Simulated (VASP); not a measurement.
A convergence study with VASP on CuZn (CsCl type): one setting is varied, all else stays as given below, so the limit is that of these other settings. Each run relaxes cell and ions from the cell shown.

```yaml
crystal:
  lattice:
    - [2.95000, 0.00000, 0.00000]
    - [0.00000, 2.95000, 0.00000]
    - [0.00000, 0.00000, 2.95000]
  atoms:
    - { symbol: Zn, position: [0.50000, 0.50000, 0.50000] }
    - { symbol: Cu, position: [0.00000, 0.00000, 0.00000] }
```

The numbers are results of PBE GGA, VASP's PBE PAW potentials (set 64) (plane waves; VASP), not measurements. The tightest run used: 550 eV cut-off, 17×17×17 Γ-centred mesh, first-order Methfessel-Paxton smearing of 0.10 eV, potentials Zn Cu.

```json
[
 {"setting": "2×2×2 mesh", "relaxed volume (Å³/atom)": "12.663", "E (eV/atom)": "-2.4147", "irreducible k-points": "4"},
 {"setting": "3×3×3 mesh", "relaxed volume (Å³/atom)": "13.125", "E (eV/atom)": "-2.3204", "irreducible k-points": "4"},
 {"setting": "4×4×4 mesh", "relaxed volume (Å³/atom)": "12.973", "E (eV/atom)": "-2.5282", "irreducible k-points": "10"}
]
```

**Question.** These are the cheaper rows. Estimate the results at 17×17×17 mesh, and how far the last row shown lies from them.

**Answer.** 
| quantity | tightest run | last row shown is off by |
|---|---|---|
| relaxed volume (Å³/atom) | 13.076 | -0.103 |
| E (eV/atom) | -2.5055 | -0.0227 |

The compound is CuZn in the CsCl type structure. The electron count is odd and the run is not spin-polarised, which forces a metal.
